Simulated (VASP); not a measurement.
# NaB3 (P3m1) in VASP: notebook, part 2 of 2

VASP 6.6.1. Earlier steps stand in the parts before.

**3. Electron localisation function, vdW-DF-cx**

File INCAR:

```
SYSTEM = NaB3
PREC     = Accurate       ! precision mode
ENCUT    = 520            ! plane-wave cutoff, eV
EDIFF    = 1E-6           ! SCF threshold, eV
ISMEAR   = 0              ! smearing method
SIGMA    = 0.05           ! smearing width, eV
LREAL    = .FALSE.        ! projectors in reciprocal space
LASPH    = .TRUE.         ! aspherical terms in the spheres
NELM     = 80             ! most SCF steps
ALGO     = Normal         ! electronic algorithm
ISIF     = 2              ! what is computed and relaxed
LWAVE    = .FALSE.        ! write WAVECAR
LCHARG   = .TRUE.         ! write CHGCAR
GGA      = CX             ! functional
LUSE_VDW = .TRUE.       
AGGAC    = 0.0          
LELF     = .TRUE.         ! ELF
```

File KPOINTS:

```
Automatic mesh
0
G
  9 9 6
  0 0 0
```

File POSCAR:

```
NaB3
1.0
    3.3197615900      0.0000000000      0.0000000000
   -1.6598808000      2.8749978700      0.0000000000
    0.0000000000      0.0000000000      4.3692460100
Na B
1 3
Direct
    0.0000000000      0.0000000000      0.8590876900
    0.7995649300      0.2004350700      0.4654692900
    0.7995649300      0.5991298700      0.4654692900
    0.4008701300      0.2004350700      0.4654692900
```

Potentials or basis: VASP PAW PBE potentials, release 64 (Na_pv, B).

Run with:

```bash
$ cat potpaw_PBE.64/Na_pv/POTCAR potpaw_PBE.64/B/POTCAR > POTCAR
$ mpirun -np 1 vasp_std > vasp.out
```

It took 70 s on 1 thread of Intel Xeon Platinum 8259CL at 2.50GHz (Skylake/Cascade Lake), shared host; peak memory 0.35 GiB.

It converged, with:

- Free energy: -9.2838 eV
- Pressure: 65.0 GPa
- Largest force: 18.225 eV/Å
- Band gap on the k mesh: none (metal or under the smearing width)

Forces on the atoms (eV/Å):
```
Na    0.000   0.000   5.529
B    15.703  -9.066  -1.843
B     0.000  18.132  -1.843
B   -15.703  -9.066  -1.843
```

Stress tensor (GPa, compression positive):
```
82.53  0.00  0.00
 0.00 82.53  0.00
 0.00  0.00 29.81
```

Levels at points of the mesh, in eV from the Fermi level:
```
           k point  band 6  band 7  band 8  band 9  band 10  band 11
(0.00, 0.00, 0.00)   -5.84   -1.71   -1.71    0.02     4.15     4.15
(0.00, 0.00, 0.50)   -7.09   -1.66   -1.66    3.36     4.17     4.17
```

Caveat: the pressure on the cell as given is tens of GPa; the PAW data sets were made with another functional, which shifts forces and pressure a little.

**4. Single point, BEEF-vdW**

File run.py:

```python
from ase.calculators.vasp import Vasp
from ase.dft.bandgap import bandgap
from ase.io import read

atoms = read('POSCAR')
calc = Vasp(
    directory='calc',
    xc='beef-vdw',
    pp='PBE',
    setups={'base': 'minimal', 'Na': '_pv', 'B': '_h'},
    prec='Accurate',
    encut=900,
    ediff=1e-07,
    ismear=0,
    sigma=0.05,
    lreal=False,
    lasph=True,
    nelm=80,
    algo='Normal',
    isif=2,
    lwave=False,
    lcharg=True,
    lelf=True,
    lvhar=True,
    kpts=[9, 9, 6],
    gamma=True,
    nbands=16,
)
atoms.calc = calc

print('energy (eV):', atoms.get_potential_energy())
print('free energy (eV):', atoms.get_potential_energy(force_consistent=True))
print('forces (eV/A):')
print(atoms.get_forces())
print('stress (eV/A^3, Voigt):', atoms.get_stress())
print('Fermi level (eV):', calc.get_fermi_level())
gap, top, bottom = bandgap(calc)
print('band gap (eV):', gap, 'from (spin, k, band)', top, 'to', bottom)
```

POSCAR is that of step 3.

Potentials or basis: VASP PAW PBE potentials, release 64 (Na_pv, B_h).

Run with:

```bash
$ python run.py
```

What it wrote:

```text
<dir> UserWarning: vdW has been enabled, however no location for the vdw_kernel.bindat file has been specified. Set ASE_VASP_VDW environment variable to copy the vdW kernel.
  warnings.warn(
energy (eV): -8.7456082
free energy (eV): -8.74713102
forces (eV/A):
[[ 0.00000000e+00  0.00000000e+00  5.65178905e+00]
 [ 1.51480284e+01 -8.74571827e+00 -1.88392968e+00]
 [-3.00000000e-08  1.74914365e+01 -1.88392968e+00]
 [-1.51480284e+01 -8.74571827e+00 -1.88392968e+00]]
stress (eV/A^3, Voigt): [-5.17027751e-01 -5.17027751e-01 -1.95118782e-01 -0.00000000e+00
 -0.00000000e+00  8.98777314e-10]
Fermi level (eV): 5.51623873
band gap (eV): 0.0 from (spin, k, band) (None, None, None) to (None, None, None)
```

OUTCAR:

```text
ENCUT = 900.000000
   EDIFF = 1.00e-07
   GGA = BF
   PREC = Accurate
   ISIF = 2
   ISMEAR = 0
   NELM = 80
   LASPH = .TRUE.
   LREAL = .FALSE.

 ion  position               nearest neighbor table
   1  0.000  0.000  0.859-   4 2.07   3 2.07   2 2.07
   2  0.800  0.200  0.465-   4 1.32   3 1.32   1 2.07
   3  0.800  0.599  0.465-   4 1.32   2 1.32   1 2.07
   4  0.401  0.200  0.465-   3 1.32   2 1.32   1 2.07

  LATTYP: Found a hexagonal cell.
[... 664 lines left out ...]

 VOLUME and BASIS-vectors are now :
 -----------------------------------------------------------------------------
  energy-cutoff  :      900.00
  volume of cell :       41.70
      direct lattice vectors                 reciprocal lattice vectors
     3.319761590  0.000000000  0.000000000     0.301226450  0.173913173  0.000000000
    -1.659880800  2.874997870  0.000000000     0.000000000  0.347826345  0.000000000
     0.000000000  0.000000000  4.369246010     0.000000000  0.000000000  0.228872441

 POSITION                                       TOTAL-FORCE (eV/Angst)
 -----------------------------------------------------------------------------------
      0.00000      0.00000      3.75357         0.000000      0.000000      5.651789
      2.32167      0.57625      2.03375        15.148028     -8.745718     -1.883930
      1.65988      1.72250      2.03375        -0.000000     17.491437     -1.883930
      0.99809      0.57625      2.03375       -15.148028     -8.745718     -1.883930
 -----------------------------------------------------------------------------------
    total drift:                                0.000000     -0.000000      0.006439

  FREE ENERGIE OF THE ION-ELECTRON SYSTEM (eV)
  ---------------------------------------------------
  free  energy   TOTEN  =        -8.7471310180 eV

  energy  without entropy=       -8.7440853915  energy(sigma->0) =       -8.74560820

Total vdW correction in eV:      3.0180905
```

INCAR:

```text
ENCUT = 900.000000
SIGMA = 0.050000
ZAB_VDW = -1.886700
EDIFF = 1.00e-07
ALGO = Normal
GGA = BF
PREC = Accurate
ISIF = 2
ISMEAR = 0
NBANDS = 16
NELM = 80
LASPH = .TRUE.
LCHARG = .TRUE.
LELF = .TRUE.
LUSE_VDW = .TRUE.
LVHAR = .TRUE.
LWAVE = .FALSE.
LREAL = .FALSE.
```

Wall time 3.1 min (1 thread of Intel Xeon Platinum 8259CL at 2.50GHz (Skylake/Cascade Lake), shared host); peak memory 0.53 GiB.

Results:

* Free energy: -8.7471 eV
* Pressure: 65.6 GPa
* Largest force: 17.593 eV/Å
* Band gap on the k mesh: none (metal or under the smearing width)

Forces in eV/Å, atoms in the order of the input:
```
Na    0.000   0.000   5.652
B    15.148  -8.746  -1.884
B     0.000  17.491  -1.884
B   -15.148  -8.746  -1.884
```

Stress tensor (GPa, compression positive):
```
82.84  0.00  0.00
 0.00 82.84  0.00
 0.00  0.00 31.26
```

Caveat: the pressure on the cell as given is tens of GPa; the PAW data sets were made with another functional, which shifts forces and pressure a little.

**5. The reference run**

An earlier run on the cell as given: functional PBE; potentials or basis VASP PAW PBE potentials, release 64 (Na_pv, B); cutoff 520 eV; k mesh 9 × 9 × 6; occupations fermi-dirac, width 0.05 eV; no spin polarisation.

* Pressure: 65.3 GPa
* Largest force: 18.053 eV/Å
* Band gap on the k mesh: none (metal or under the smearing width)

**6. Summary**

```csv
task,level,potentials or basis,cell,cutoff (eV),smearing,gap on the mesh (eV),pressure (GPa),largest force (eV/Å)
relaxation of cell and atoms,PBE,"VASP PAW PBE potentials, release 64 (Na_pv, B)",relaxed,600,gaussian 0.05 eV,none,0.0,-
electron localisation function,vdW-DF-cx,"VASP PAW PBE potentials, release 64 (Na_pv, B)",as given,520,gaussian 0.05 eV,none,65.0,18.23
single point,BEEF-vdW,"VASP PAW PBE potentials, release 64 (Na_pv, B_h)",as given,900,gaussian 0.05 eV,none,65.6,17.59
single point,PBE,"VASP PAW PBE potentials, release 64 (Na_pv, B)",as given,520,fermi-dirac 0.05 eV,none,65.3,18.05
```

Alike in all rows: no spin polarisation; k mesh 9 × 9 × 6.

Caveats: the pressure on the cell as given is tens of GPa (some runs); the PAW data sets were made with another functional, which shifts forces and pressure a little (some runs); forces of over 1 eV/Å show positions far from the minimum, so gaps and moduli don't describe the material at rest (some runs).

Total energies depend on the potentials used, so only differences within one code and one set of settings carry meaning.
